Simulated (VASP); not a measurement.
Data:

```
HgSe
1.0
    0.00000     3.02562     3.07170
    3.02562     0.00000     3.07170
    3.02562     3.02562     0.00000
Hg Se
1 1
Direct
  0.00000   0.00000   0.00000
  0.25000   0.25000   0.25000
```

These are PBEsol GGA, VASP's PBE PAW potentials (set 64) (plane waves; VASP 6.6.1) values and carry that method's errors. Run with 480 eV cut-off, 10×10×10 Γ-centred mesh, first-order Methfessel-Paxton smearing of 0.10 eV, potentials Hg Se.

Q: Give the stress tensor in GPa (positive for a compressed cell).

A: 
```
1.78  0.00  0.00
0.00  1.78  0.00
0.00  0.00  1.59
```
The pressure is its mean diagonal, 1.72 GPa.

The compound is HgSe in the zinc blende structure. This cell was strained or had an atom moved on purpose.
